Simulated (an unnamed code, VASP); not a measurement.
# Ga4As3P (ordered alloy, x = 0.25, built in the cubic cell of 8 atoms (invented)) in two plane-wave programs, part 2 of 2

Wanted: the spread between two codes on one cell, functional and k mesh. The cell is generated by rule, not measured, and may not be a known phase. The cell is taken from a series of runs on this material, whose earlier steps may have relaxed, scaled, displaced or heated it; both programs get it as it stands.

VASP 6.6.1 and the unnamed code.

So far: Starting point; VASP: relaxation of cell and atoms, r2SCAN, pair 1.

## (3) the unnamed code: relaxation of cell and atoms, r2SCAN, pair 1

Level of this step: the unnamed code beside VASP: Kohn-Sham DFT, plane waves, r2SCAN (unnamed code).

The unnamed code runs on its PAW soft_1 files.

The same cell, functional and mesh now go to the unnamed code, which takes its cutoff from its data sets.

input.yaml reads:

```yaml
crystal:
  lattice:
    - [5.6108203517, 0.0, 0.0]
    - [0.0, 5.6108203517, 0.0]
    - [0.0, 0.0, 5.6108203517]
  atoms:
    - { symbol: P, position: [0.0, 0.0, 0.0] }
    - { symbol: As, position: [0.0, 0.5, 0.5] }
    - { symbol: As, position: [0.5, 0.0, 0.5] }
    - { symbol: As, position: [0.5, 0.5, 0.0] }
    - { symbol: Ga, position: [0.2457000629, 0.2457000629, 0.2457000629] }
    - { symbol: Ga, position: [0.2457000629, 0.7542999371, 0.7542999371] }
    - { symbol: Ga, position: [0.7542999371, 0.2457000629, 0.7542999371] }
    - { symbol: Ga, position: [0.7542999371, 0.7542999371, 0.2457000629] }
kpoints:
  mp_grid: { grid: [4, 4, 4] }
hamiltonian:
  xc: r2scan
  pseudopotentials: { kind: paw, paw: { folder: soft_1 } }
scf:
  occupations: { method: fixed }
output:
  forces: true
  stress: true
  eigenvalues: true
relax:
  adjacent_minimum: "off"
  f_tol: 0.001
  max_steps: 60
  cell: { stress_tol: 0.01 }
```

On the command line:

```
> dft run input.yaml --threads 4 --pin off --max-ram 9216MiB --backend cpu --events-out ev --progress --plain --runs-dir out
```

Numbers of over 12 decimals in the logs are rounded to 6 here.

The log of the run:

```text
Engine: dft, x86_64-unknown-linux-gnu
Pseudopotentials: kind: paw
Pseudopotential: P, paw, valence charge 5, recommended cutoff 500 eV (meta_gga), soft_1/P.paw
Pseudopotential: As, paw, valence charge 15, recommended cutoff 500 eV (meta_gga), soft_1/As.paw
Pseudopotential: Ga, paw, valence charge 13, recommended cutoff 500 eV (meta_gga), soft_1/Ga.paw
Functional definition: r2SCAN
  parameter k0 = 0.174
  parameter k1 = 0.065
  parameter a1 = 4.9479
  exchange = r2scan_x(k0 = k0, k1 = k1, a1 = a1)
  correlation = r2scan_c
Crystal: 8 atoms, lattice volume = 176.636 Å³
Basis set: ecut = 500 eV, 4457 PW (Γ), exchange–correlation on 180×180×180 points (64 copies of the dense FFT grid, shifted against one another)
Bands: 62, of which v1, the nominal top of the filled ones, is band 51 counted from 1 (50 counted from 0)
Symmetry: 24 space group operations
Space group: P-43m (ITA 215), of the structure as read, at distance tolerance 5.6e-5 Å
k-points: 10 of 64 (time reversal used)
Non-local potential: P, projectors of the file, l = 0: 2, l = 1: 2, l = 2: 1
Non-local potential: As, projectors of the file, l = 0: 2, l = 1: 2, l = 2: 3, l = 3: 1
Non-local potential: Ga, projectors of the file, l = 0: 2, l = 1: 2, l = 2: 3, l = 3: 1
PAW form: soft (Blöchl's): semilocal exchange-correlation on the pseudo side does not see the compensation charge
PAW frozen core: P, regenerated for the run's functional (the file was generated under x = pbe(κ = 0.804, μ = 0.219515), c = pbe(β = 0.066725))
PAW frozen core: As, regenerated for the run's functional (the file was generated under x = pbe(κ = 0.804, μ = 0.219515), c = pbe(β = 0.066725))
PAW frozen core: Ga, regenerated for the run's functional (the file was generated under x = pbe(κ = 0.804, μ = 0.219515), c = pbe(β = 0.066725))
PAW one-centre angular grid: P, 302 points (default); XC on 160 Gauss nodes
PAW one-centre angular grid: As, 590 points (default); XC on 160 Gauss nodes
PAW one-centre angular grid: Ga, 590 points (default); XC on 160 Gauss nodes
Initial density: superposition of atomic densities (chi_scale 0.1, normalization cell, long waves kept (reshape's long-wave potential 0.01 eV rms))
Initial wavefunctions: pseudopotential atomic-orbital guess
Functional: x = r2scan, c = r2scan; τ floored in thin density (d = 2e-4 eV/Å³)
iter 1 solved again at ethr=2.39e-3 eV; its pass at ethr=3.10e-3 eV (dr2=2.44e0 eV) is discarded
SCF iter   1: F=—  HF=-30517.763922 eV  |F-HF|=—  |Δ(HF+E_count)|=         —  Δρ=4.96e-2  dr2=2.44e0  dr2_τ=3.31e-2  ethr=2.39e-3  ⟨swp⟩=1.0  Hψ=2834  notcnv=0  defer=57
preconditioner: auto → Resta (q_TF=auto, 2.490 Å⁻¹)  ε∞=3.4  [insulator: Δε(μ)=1.103 eV  Ē_g=15.430 eV  n_scr=32 (ndim 8)  ℏωp=23.7 eV  f_vac=0.000  ε∞_Penn≈3.4]
SCF iter   2: F=—  HF=-30517.747605 eV  |F-HF|=—  |Δ(HF+E_count)|=   1.63e-2  Δρ=2.73e-2  dr2=8.06e-1  dr2_τ=3.65e-3  ethr=2.39e-3  ⟨swp⟩=2.0  Hψ=612  notcnv=0  defer=72
SCF iter   3: F=—  HF=-30517.776527 eV  |F-HF|=—  |Δ(HF+E_count)|=   2.89e-2  Δρ=4.74e-3  dr2=4.39e-2  dr2_τ=8.28e-4  ethr=7.91e-4  ⟨swp⟩=3.0  Hψ=971  notcnv=0  defer=68
SCF iter   4: F=—  HF=-30517.748049 eV  |F-HF|=—  |Δ(HF+E_count)|=   2.85e-2  Δρ=2.43e-3  dr2=8.19e-3  dr2_τ=1.10e-4  ethr=4.30e-5  ⟨swp⟩=2.9  Hψ=980  notcnv=0  defer=87
SCF iter   5: F=—  HF=-30517.750364 eV  |F-HF|=—  |Δ(HF+E_count)|=   2.31e-3  Δρ=5.96e-4  dr2=9.38e-4  dr2_τ=2.85e-5  ethr=8.03e-6  ⟨swp⟩=2.0  Hψ=951  notcnv=0  defer=87
SCF iter   6: F=—  HF=-30517.750479 eV  |F-HF|=—  |Δ(HF+E_count)|=   1.16e-4  Δρ=1.23e-4  dr2=1.80e-5  dr2_τ=5.09e-7  ethr=9.20e-7  ⟨swp⟩=2.0  Hψ=968  notcnv=0  defer=87
SCF iter   7: F=—  HF=-30517.750505 eV  |F-HF|=—  |Δ(HF+E_count)|=   2.52e-5  Δρ=5.53e-5  dr2=5.29e-6  dr2_τ=1.07e-7  ethr=1.76e-8  ⟨swp⟩=2.1  Hψ=1122  notcnv=0  defer=52
SCF iter   8: F=—  HF=-30517.750501 eV  |F-HF|=—  |Δ(HF+E_count)|=   3.97e-6  Δρ=2.08e-5  dr2=5.67e-7  dr2_τ=7.80e-9  ethr=5.19e-9  ⟨swp⟩=2.0  Hψ=1078  notcnv=0  defer=52
SCF iter   9: F=-30517.750501 eV  HF=-30517.750501 eV  |F-HF|=1.05e-8  |Δ(HF+E_count)|=   3.64e-7  Δρ=2.40e-6  dr2=8.73e-9  dr2_τ=1.58e-10  ethr=9.80e-11  ⟨swp⟩=12.9  Hψ=3352  notcnv=0
SCF 1 converged in 9 iterations: F = -30517.750501 eV  dr2 = 8.73e-9
  greatest PAW one-centre occupation: 0.999 electrons in one spin orbital (limit 2), on the As atom at site 2 (counted from 0), in its partial waves of l = 2
relax step   1: F+E_penalty+E_count = -30517.75050109 eV  Δ(F+E_penalty+E_count) = +0.000e0 eV  max|allowed force component| = 7.936e-4 eV/Å  Δτ_max = 0.0000 Å  P = -0.008 GPa  Ω = 176.636 Å³  (9 SCF iters, dr2 threshold 1.00e-7 eV, accepted)
Initial density: handed on by an earlier stage of this run
Initial wavefunctions: pseudopotential atomic-orbital guess (no wavefunctions were taken with the density)
iter 1 solved again at ethr=1.04e-7 eV; its pass at ethr=3.10e-3 eV (dr2=1.06e-4 eV) is discarded
SCF iter   1: F=—  HF=-30517.750504 eV  |F-HF|=—  |Δ(HF+E_count)|=         —  Δρ=2.48e-6  dr2=1.00e-8  dr2_τ=1.63e-10  ethr=1.04e-7  ⟨swp⟩=3.9  Hψ=3779  notcnv=0  defer=85
eigensolver tolerance schedule: the retry pair's looser diagonalisation over-reported the residual by 10610.63 of it (diagonalisation noise at 0.56 of the residual, at the tolerance the schedule requests for it); recorded, not acted on — ethr = c·dr2/N_el stays at c = 1.0e-1
preconditioner: auto → Resta (q_TF=auto, 2.490 Å⁻¹)  ε∞=3.5  [insulator: Δε(μ)=1.284 eV  Ē_g=15.139 eV  n_scr=32 (ndim 8)  ℏωp=23.7 eV  f_vac=0.059  ε∞_Penn≈3.5]
SCF iter   2: F=—  HF=-30517.750501 eV  |F-HF|=—  |Δ(HF+E_count)|=   3.28e-6  Δρ=1.98e-6  dr2=4.89e-9  dr2_τ=5.78e-11  ethr=9.83e-12  ⟨swp⟩=3.8  Hψ=1333  notcnv=0  defer=77
SCF iter   3: F=—  HF=-30517.750501 eV  |F-HF|=—  |Δ(HF+E_count)|=   5.03e-9  Δρ=5.94e-7  dr2=8.23e-10  dr2_τ=2.17e-11  ethr=4.80e-12  ⟨swp⟩=2.0  Hψ=909  notcnv=0  defer=77
SCF iter   4: F=—  HF=-30517.750501 eV  |F-HF|=—  |Δ(HF+E_count)|=  1.96e-10  Δρ=2.33e-7  dr2=1.29e-10  dr2_τ=5.87e-12  ethr=1.00e-12  ⟨swp⟩=2.0  Hψ=928  notcnv=0  defer=77
SCF iter   5: F=—  HF=-30517.750501 eV  |F-HF|=—  |Δ(HF+E_count)|=  4.00e-11  Δρ=1.59e-7  dr2=3.46e-11  dr2_τ=4.62e-13  ethr=1.00e-12  ⟨swp⟩=1.0  Hψ=568  notcnv=0  defer=77
SCF iter   6: F=—  HF=-30517.750501 eV  |F-HF|=—  |Δ(HF+E_count)|=  3.27e-11  Δρ=3.36e-8  dr2=2.81e-12  dr2_τ=6.63e-14  ethr=1.00e-12  ⟨swp⟩=12.9  Hψ=3984  notcnv=0
SCF iter   7: F=-30517.750501 eV  HF=-30517.750501 eV  |F-HF|=7.28e-12  |Δ(HF+E_count)|=  1.09e-11  Δρ=1.33e-8  dr2=5.19e-13  dr2_τ=6.08e-15  ethr=1.00e-12  ⟨swp⟩=5.0  Hψ=2685  notcnv=0
SCF 2 converged in 7 iterations: F = -30517.750501 eV  dr2 = 5.19e-13
  greatest PAW one-centre occupation: 0.999 electrons in one spin orbital (limit 2), on the As atom at site 1 (counted from 0), in its partial waves of l = 2
relax step   2: F+E_penalty+E_count = -30517.75050109 eV  Δ(F+E_penalty+E_count) = -1.986e-9 eV  max|allowed force component| = 7.928e-4 eV/Å  Δτ_max = 0.0000 Å  P = -0.008 GPa  Ω = 176.636 Å³  stress off target by 8.06e-3 GPa  SCF on the basis re-selected at this cell (its energy is not comparable with the rows above)  (7 SCF iters)
basis re-selected at this cell: Δ(F+E_penalty+E_count) = -1.986e-9 eV, ΔP = +0.000 GPa vs the last step (what re-selecting the basis moved, of the pressure what is left beyond the Pulay correction that the steps carried, after the strain that the cell walked since its last selection, with what the two solves' SCF thresholds leave and, on support functions, any second-order correction that the steps lacked; it is no m [...]
SCF converged after 7 iterations
Free energy (F): -30517.750501 eV
Harris-Foulkes:  -30517.750501 eV  (|F-HF|=7.28e-12)
Internal energy: -30517.750501 eV  (E = F + TS)
E sigma→0 (E₀):  -30517.750501 eV
Fermi energy:    7.457696 eV
--- Per-component energies (eV) ---
  E_band       = -1089.161362
  E_kinetic    = 806.426745
  E_local      = -12976.096975  (includes V_loc(G=0)·N_el)
  E_nonlocal   = -1511.460270
  E_hartree    = 7581.610244
  E_xc         = -496.324916
  E_vxc        = -530.818910  (∫ρ·V_xc dr)
  E_paw        = -14666.941267  (= ΣΔE_a)
  E_vpaw       = -2067.688853  (= ΣTr[D̂ρ^β])
  E_aug_tail   = 0.000198  (compensation charges beyond the density's cutoff)
  E_vtau       = 27.256204  (kinetic-family band-sum trace: ∫τ·v_τ [+ j·A + Jᵃ·Aᵃ] dr)
  E_ewald      = -9247.888974
  E_core_change = -7.075286  (= ΣΔE_core)
  E_smearing   = -0.000000  (= −TS)
  E_closure    = 0.000000  (closes the sum)
  Σ components = -30517.750501   (vs F -30517.750501, Δ=0.00e0)
--- Forces (eV/Å), atoms counted from 1 ---
  atom   1  P     -0.00000000     0.00000000     0.00000000
  atom   2  As    -0.00000000     0.00000000    -0.00000000
  atom   3  As    -0.00000000     0.00000000    -0.00000000
  atom   4  As    -0.00000000     0.00000000    -0.00000000
  atom   5  Ga    -0.00079285    -0.00079285    -0.00079285
  atom   6  Ga    -0.00079285     0.00079285     0.00079285
  atom   7  Ga     0.00079285    -0.00079285     0.00079285
  atom   8  Ga     0.00079285     0.00079285    -0.00079285
  max |Σ_I F_I| component: 8.98e-17 eV/Å
--- Stress (GPa, compression-positive) ---
       -0.008058       0.000000      -0.000000
        0.000000      -0.008058       0.000000
       -0.000000      -0.000000      -0.008058
  P = ⅓ Tr σ = -0.0081 GPa (-0.081 kbar)
--- Band table (eV; the first three rows and the last of 10) ---
  k-point 0: bands = [... 47 lower, 4.7384, 7.4577, 7.4577, 7.4577, 8.7419, 9.1236, 9.1236, 9.4297, ... 7 higher]
  k-point 1: bands = [... 47 lower, 4.9446, 5.6573, 6.7906, 6.7906, 9.2256, 10.0203, 10.2895, 10.3134, ... 7 higher]
  k-point 2: bands = [... 47 lower, 5.5842, 5.5842, 5.8413, 5.8413, 9.6642, 9.8654, 11.1720, 11.2087, ... 7 higher]
  k-point 9: bands = [... 47 lower, 6.3624, 6.3624, 6.4794, 6.4794, 8.9552, 8.9552, 8.9552, 8.9983, ... 7 higher]
--- Relaxed structure (1 steps of the walk, 1 accepted, 1 SCFs on fresh bases) ---
  F+E_penalty+E_count = -30517.75050109 eV   max|allowed force component| = 7.928e-4 eV/Å   (the final SCF, on the basis selected at the relaxed cell)
  cell:  # Å, volume = 176.6359 Å³
    - [5.6108203517, 0.0, 0.0]
    - [0.0, 5.6108203517, 0.0]
    - [0.0, 0.0, 5.6108203517]
  atoms:
    - { symbol: P, position: [0.0, 0.0, 0.0] }
    - { symbol: As, position: [0.0, 0.5, 0.5] }
    - { symbol: As, position: [0.5, 0.0, 0.5] }
    - { symbol: As, position: [0.5, 0.5, 0.0] }
    - { symbol: Ga, position: [0.245700, 0.245700, 0.245700] }
    - { symbol: Ga, position: [0.245700, 0.754300, 0.754300] }
    - { symbol: Ga, position: [0.754300, 0.245700, 0.754300] }
    - { symbol: Ga, position: [0.754300, 0.754300, 0.245700] }
```

The job ended after 27 s (4 threads of AMD EPYC (Zen 3), shared host; peak memory 0.94 GiB).

Reading the cycles: dr2 is the Hartree energy of the density residual (eV), the measure of convergence; HF is the Harris–Foulkes estimate of the energy, which meets the free energy F at convergence.

## (4) Comparison

Known differences besides the potentials themselves: VASP keeps PBE cores, the unnamed code makes them for the functional; fixed occupations in the unnamed code, narrow Gaussian smearing in VASP; the data sets hold 102 valence electrons in the unnamed code (on its PAW soft_1 files) and 72 in VASP; the cutoff is 500 eV in the unnamed code and 550 eV in VASP; the unnamed code adds a Pulay correction to the stress that steers its cell, VASP none. Total energies have different zeros and are not compared.

Compared:

| quantity | unnamed code | VASP | difference |
| --- | --- | --- | --- |
| volume (Å³) | 176.64 | 177.01 | -0.21 % |
| edge a after relaxation, in the typed setting (Å) | 5.611 | 5.615 | -0.07 % |

## (5) the unnamed code: relaxation of cell and atoms, r2SCAN, pair 2

The relaxed volume is the usual yardstick between codes: in a stiff, nearly cubic crystal its relative difference is about their pressure difference at one cell divided by the bulk modulus.

The cell is taken from a series of runs on this material, whose earlier steps may have relaxed, scaled, displaced or heated it; both programs get it as it stands.

input.yaml, the sections that differ from step 3:

```yaml
crystal:
  lattice:
    - [5.6025, 0.0, 0.0]
    - [0.0, 5.6025, 0.0]
    - [0.0, 0.0, 5.6025]
  atoms:
    - { symbol: P, position: [0.0, 0.0, 0.0] }
    - { symbol: As, position: [0.0, 0.5, 0.5] }
    - { symbol: As, position: [0.5, 0.0, 0.5] }
    - { symbol: As, position: [0.5, 0.5, 0.0] }
    - { symbol: Ga, position: [0.25, 0.25, 0.25] }
    - { symbol: Ga, position: [0.25, 0.75, 0.75] }
    - { symbol: Ga, position: [0.75, 0.25, 0.75] }
    - { symbol: Ga, position: [0.75, 0.75, 0.25] }
scf:
  occupations: { method: gaussian, width: 0.02 }
relax:
  adjacent_minimum: "off"
  f_tol: 0.005
  max_steps: 80
  cell: { stress_tol: 0.05 }
# kpoints, hamiltonian, output: as in step 3
```

The log of the run:

```text
[...]
Crystal: 8 atoms, lattice volume = 175.851 Å³
Basis set: ecut = 500 eV, 4457 PW (Γ), exchange–correlation on 180×180×180 points (64 copies of the dense FFT grid, shifted against one another)
Bands: 62, of which v1, the nominal top of the filled ones, is band 51 counted from 1 (50 counted from 0)
Symmetry: 24 space group operations
[...]
- { symbol: P, position: [-4.934789004619438e-19, 2.6125353553867584e-19, 0] }
    - { symbol: As, position: [-4.934789004619433e-19, 0.5, 0.5] }
    - { symbol: As, position: [0.5, 2.612535355386759e-19, 0.5] }
    - { symbol: As, position: [0.5, 0.5, 0] }
    - { symbol: Ga, position: [0.245700, 0.245700, 0.245700] }
    - { symbol: Ga, position: [0.245700, 0.754300, 0.754300] }
    - { symbol: Ga, position: [0.754300, 0.245700, 0.754300] }
    - { symbol: Ga, position: [0.754300, 0.754300, 0.245700] }
[key lines of the parts left out:]
SCF converged after 6 iterations
Free energy (F): -30517.750501 eV
Fermi energy:    8.099965 eV
P = ⅓ Tr σ = -0.0081 GPa (-0.081 kbar)
```

The job ended after 45 s (4 threads of AMD EPYC (Zen 3), shared host; peak memory 0.95 GiB).

## (6) VASP: relaxation of cell and atoms, r2SCAN, pair 2

The same cell, functional, mesh and smearing now go to VASP, with its own data sets.

INCAR reads:

```
SYSTEM = Ga4As3P
PREC = Accurate
ENCUT = 550
EDIFF = 1E-07
NELM = 120
ISMEAR = 0
SIGMA = 0.02
LREAL = .FALSE.
ALGO = Normal
METAGGA = R2SCAN
LASPH = .TRUE.
NBANDS = 44
LORBIT = 11
LWAVE = .FALSE.
LCHARG = .FALSE.
ISIF = 3
IBRION = 2
NSW = 80
EDIFFG = -0.005
GGA_COMPAT = .FALSE.
NELMIN = 4
EFERMI = MIDGAP
LMIXTAU = .TRUE.
KPAR = 2
```

POSCAR reads:

```
Ga4As3P
1.0
    5.6025000000      0.0000000000      0.0000000000
    0.0000000000      5.6025000000      0.0000000000
    0.0000000000      0.0000000000      5.6025000000
P As Ga
1 3 4
Direct
    0.0000000000      0.0000000000      0.0000000000
    0.0000000000      0.5000000000      0.5000000000
    0.5000000000      0.0000000000      0.5000000000
    0.5000000000      0.5000000000      0.0000000000
    0.2500000000      0.2500000000      0.2500000000
    0.2500000000      0.7500000000      0.7500000000
    0.7500000000      0.2500000000      0.7500000000
    0.7500000000      0.7500000000      0.2500000000
```

KPOINTS reads:

```
Automatic mesh
0
Gamma
4 4 4
0 0 0
```

Potentials, in the order of the species: P, As and Ga_d (PBE family, release 64).

On the command line:

```
> mpirun -np 2 vasp_std
```

The log of the run:

```text
[banner, memory and clock lines left out]
running    2 mpi-ranks, on    1 nodes
[...]
[... a notice as in an earlier step ...]

 LDA part: xc-table for (None), standard interpolation
 POSCAR, INCAR and KPOINTS ok, starting setup
[...]
entering main loop
       N       E                     dE             d eps       ncg     rms          rms(c)
DAV:   1     0.575355480280E+03    0.57536E+03   -0.35133E+04   952   0.251E+03
DAV:   2     0.248551972493E+01   -0.57287E+03   -0.55659E+03   920   0.626E+02
DAV:   3    -0.104191819459E+03   -0.10668E+03   -0.10340E+03  1048   0.185E+02
DAV:   4    -0.110778698781E+03   -0.65869E+01   -0.65335E+01  1032   0.454E+01
[...]
DAV:  30    -0.102517515976E+03   -0.66136E-06   -0.20008E-07   704   0.241E-03    0.150E-03
DAV:  31    -0.102517516215E+03   -0.23858E-06   -0.40778E-08   508   0.133E-03    0.115E-03
DAV:  32    -0.102517516281E+03   -0.66078E-07   -0.18256E-08   488   0.975E-04
   1 F= -.10251752E+03 E0= -.10251752E+03  d E =-.102518E+03
[... from here on, the cycles between the ionic steps are left out ...]
   2 F= -.10256517E+03 E0= -.10256517E+03  d E =-.476571E-01
   3 F= -.10256793E+03 E0= -.10256793E+03  d E =-.504134E-01
   4 F= -.10257046E+03 E0= -.10257046E+03  d E =-.252661E-02
   5 F= -.10257100E+03 E0= -.10257100E+03  d E =-.307330E-02
   6 F= -.10257100E+03 E0= -.10257100E+03  d E =-.306891E-02
[...]
reached required accuracy - stopping structural energy minimisation
```

Hardware: 2 MPI ranks of AMD EPYC 9R45 (Zen 5), shared host.

OUTCAR, selected parts (step 6):

```text
  Total       -0.0062177     -0.0062177     -0.0062177     -0.0000000     -0.0000000      0.0000000
  in kB       -0.0563078     -0.0563078     -0.0563078     -0.0000000     -0.0000000      0.0000000
  external PRESSURE =      -0.0563078 kB  Pullay stress =       0.0000000 kB

 POSITION                                       TOTAL-FORCE (eV/Angst)
 -----------------------------------------------------------------------------------
      0.00000      0.00000      0.00000         0.000000      0.000000      0.000000
      0.00000      2.80690      2.80690         0.000000      0.000000      0.000000
      2.80690     -0.00000      2.80690         0.000000      0.000000      0.000000
      2.80690      2.80690     -0.00000         0.000000      0.000000      0.000000
      1.37872      1.37872      1.37872         0.002197      0.002197      0.002197
      1.37872      4.23508      4.23508         0.002197     -0.002197     -0.002197
      4.23508      1.37872      4.23508        -0.002197      0.002197     -0.002197
      4.23508      4.23508      1.37872        -0.002197     -0.002197      0.002197
 -----------------------------------------------------------------------------------
    total drift:                                0.000000      0.000000      0.000000

  FREE ENERGIE OF THE ION-ELECTRON SYSTEM (eV)
  ---------------------------------------------------
  free  energy   TOTEN  =      -102.5709986040 eV

  energy  without entropy=     -102.5709986040  energy(sigma->0) =     -102.57099860

[... 2 parts as in an earlier step ...]

[... 2 further parts left out ...]
[key lines of the parts left out:]
E-fermi :   4.4448
```

## (7) Side by side

What differs besides the data sets and the points named for the pairs above, as far as they apply: the data sets hold 102 valence electrons in the unnamed code (on its PAW soft_1 files) and 72 in VASP. Total energies have different zeros and are not compared.

Compared:

```csv
quantity,unnamed code,VASP,difference
volume (Å³),176.64,176.92,-0.16 %
"edge a after relaxation, in the typed setting (Å)",5.611,5.614,-0.05 %
```

## (8) What came out

```
difference in volume (relaxation of cell and atoms, r2SCAN, pair 1) : -0.21 %
difference in volume (relaxation of cell and atoms, r2SCAN, pair 2) : -0.16 %
```

What this shows: The difference in volume is -0.21 % (relaxation of cell and atoms, r2SCAN, pair 1), within the 1.2 % picked in this series as the mark of a large difference, as far as the stopping tolerances let one tell. The data sets hold unlike numbers of valence electrons (102 in the unnamed code and 72 in VASP), so part of the differences may come from the potentials. How closely two codes agree says nothing of how well the functional describes the real material.

[Lines on the potential files, build, host, timing and source positions are cut from VASP's logs without a mark.]

[Logs are printed without paths, hosts, clocks, repeated set-up lines and the standing remarks that a program may print on its own settings, such as how far it seeks lower states.]

[Hosts, paths, dates, database ids (printed as entryN), source tags and the programs' standing remarks are cut or masked in the printed files.]

[VASP runs that did not converge can be left out without a line of their own.]
